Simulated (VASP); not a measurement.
A convergence study with VASP on CoSi$_{2}$ (fluorite): a few settings are varied, all else stays as given below, so the limit is that of these other settings. The cell's lengths are 1 % over those of the tabulated start and one atom is moved, so it is off equilibrium.

```
CoSi2
1.0
    0.00000     2.70680     2.70680
    2.70680     0.00000     2.70680
    2.70680     2.70680     0.00000
Co Si
1 2
Cartesian
  0.00000   0.00000   0.00000
  1.35340   1.35340   1.35340
  4.12080   4.06020   4.06020
```

Computed with PBE GGA, VASP's PBE PAW potentials (set 64) (plane waves; VASP). The last row used: 900 eV cut-off, 8×8×8 Γ-centred mesh, first-order Methfessel-Paxton smearing of 0.10 eV, potentials Co Si_sv_GW.

Energies of different potentials or hybrids have different zeros.

```
setting                          E (eV/atom)  pressure (GPa)  largest force (eV/Å)  plane waves
-------------------------------  -----------  --------------  --------------------  -----------
ENCUT = 300, POTCAR Co Si            -6.4180           -5.21                 0.420          489
ENCUT = 400, POTCAR Co Si            -6.4205           -5.14                 0.423          736
ENCUT = 520, POTCAR Co Si            -6.4204           -4.98                 0.423         1090
ENCUT = 700, POTCAR Co Si            -6.4203           -4.98                 0.422         1700
ENCUT = 900, POTCAR Co Si            -6.4203           -4.98                 0.422         2468
ENCUT = 300, POTCAR Co_pv Si         -6.4176           -5.45                 0.419          489
ENCUT = 400, POTCAR Co_pv Si         -6.4205           -5.41                 0.422          736
ENCUT = 520, POTCAR Co_pv Si         -6.4214           -4.97                 0.422         1090
ENCUT = 700, POTCAR Co_pv Si         -6.4213           -4.98                 0.422         1700
ENCUT = 900, POTCAR Co_pv Si         -6.4214           -4.95                 0.422         2468
ENCUT = 300, POTCAR Co_sv Si         -5.7014         -149.49                 0.433          489
ENCUT = 400, POTCAR Co_sv Si         -6.4419           -7.61                 0.422          736
ENCUT = 700, POTCAR Co_sv Si         -6.4477           -5.23                 0.420         1700
ENCUT = 900, POTCAR Co_sv Si         -6.4480           -5.09                 0.420         2468
ENCUT = 300, POTCAR Co Si_GW         -6.4187           -5.00                 0.422          489
ENCUT = 400, POTCAR Co Si_GW         -6.4184           -4.97                 0.424          736
ENCUT = 520, POTCAR Co Si_GW         -6.4180           -4.83                 0.424         1090
ENCUT = 700, POTCAR Co Si_GW         -6.4180           -4.83                 0.424         1700
ENCUT = 900, POTCAR Co Si_GW         -6.4180           -4.83                 0.424         2468
ENCUT = 300, POTCAR Co Si_sv_GW      33.3860        -3416.49                 0.546          489
ENCUT = 400, POTCAR Co Si_sv_GW      -4.3895         -321.87                 0.395          736
ENCUT = 520, POTCAR Co Si_sv_GW      -6.3561          -33.57                 0.424         1090
ENCUT = 700, POTCAR Co Si_sv_GW      -6.4180           -5.42                 0.425         1700
ENCUT = 900, POTCAR Co Si_sv_GW      -6.4197           -5.74                 0.424         2468
```

Left out are rungs that failed or repeat a setting and relaxations that didn't move; long series are thinned to 24 rows.

The compound is CoSi2 in the fluorite structure. The cell was not relaxed at this level, it is distorted from the ideal structure. The run is not spin-polarised, so no magnetic state was tried. The electron count is odd and the run is not spin-polarised, which forces a metal.
